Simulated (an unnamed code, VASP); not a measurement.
## Cd2SeO in VASP and in the unnamed code

```
CELL_PARAMETERS angstrom
3.98842 0.00000 0.00000
0.00000 4.01694 0.00000
0.00000 0.00000 5.36109
ATOMIC_POSITIONS crystal
O 0.00000 0.00000 0.99906
Cd 0.00000 0.50000 0.81332
Cd 0.50000 0.00000 0.18854
Se 0.50000 0.50000 0.49909
```

Change from the starting cell: uniaxial_x strain -0.7%.

Alike in both runs: task single point; functional PBE; k mesh 6 × 6 × 6; occupations fermi-dirac, width 0.02 eV; no spin polarisation.

|  | VASP | unnamed code |
| --- | --- | --- |
| version | VASP 6.6.1 | unnamed code |
| potentials or method | VASP PAW PBE potentials, release 64 (O, Cd, Se) | plane waves, PAW |
| plane-wave cutoff (eV) | 520 | 420 |
| valence electrons in the cell | 36 | 62 |

```tsv
	VASP	unnamed code	unnamed code less VASP
pressure (GPa)	3.6	2.9	-0.63
largest component of the traceless stress (GPa)	0.32	0.27	-0.049
rms of the force components (eV/Å)	0.053	0.041	-0.0123
```

The two sets of potentials don't hold the same shells in valence.

Time and hardware:

|  | VASP | unnamed code |
| --- | --- | --- |
| wall time | not given | 3.6 s |
| run on | 1 core | 4 threads |
| processor | Intel Xeon 6975P-C (Granite Rapids) | not recorded |
| launch command | `mpirun -np 1 vasp_std > vasp.out` | `dft run input.yaml --threads 4 --pin off --max-ram 3686MiB --backend cpu --events-out ev --progress --plain --runs-dir out` |

Each run was timed once on a host shared with other jobs, which can slow it. A run may also have computed things that aren't shown. The unnamed code was a development build.
